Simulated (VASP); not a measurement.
Consider the following.

```
CELL_PARAMETERS angstrom
      4.67232     0.00000     0.00000
     -2.33616     4.04635     0.00000
      0.00000     0.00000     8.30316
ATOMIC_POSITIONS crystal
  Li 0.33333 0.66667 0.91263
  Li 0.66667 0.33333 0.08737
  Li 0.66667 0.33333 0.41263
  Li 0.33333 0.66667 0.58737
  Li 0.00000 0.00000 0.25000
  Li 0.00000 0.00000 0.75000
  Sb 0.66667 0.33333 0.75000
  Sb 0.33333 0.66667 0.25000
```

These are PBEsol GGA, VASP's PBE PAW potentials (set 64) (plane waves; VASP) values and carry that method's errors. Numerical set-up: 400 eV cut-off, 4×4×2 Γ-centred mesh, Fermi-Dirac smearing of 0.020 eV, potentials Li_sv Sb.

Unless said otherwise, spin-orbit coupling is left out, though it shifts the bands of the heavy elements here.

Problem. Give the energies of bands 9 to 18 at the high-symmetry points, in eV from the valence-band maximum.

Solution. 
```tsv
band	Γ	M	K	A	L	H
9	-3.29	-3.19	-2.82	-2.27	-3.06	-2.80
10	-0.51	-2.61	-2.66	-2.27	-3.06	-2.80
11	-0.45	-1.93	-2.66	-0.23	-1.39	-2.38
12	-0.45	-1.75	-1.61	-0.23	-1.39	-2.38
13	0.00	-1.50	-1.52	-0.23	-1.35	-1.23
14	0.00	-0.90	-1.52	-0.23	-1.35	-1.23
15	1.84	1.71	0.40	2.90	1.40	2.09
16	2.90	2.04	4.30	2.94	1.40	2.09
17	3.03	3.09	4.30	2.95	3.35	3.03
18	3.03	3.19	4.92	2.95	3.35	3.03
```

The gap is indirect, 0.40 eV, from the valence maximum at Γ to the conduction minimum at K.

The structure comes from a computed database's Li3Sb entry (P6_3/mmc); how it stands against other phases isn't given here. The cell was not relaxed at this level.
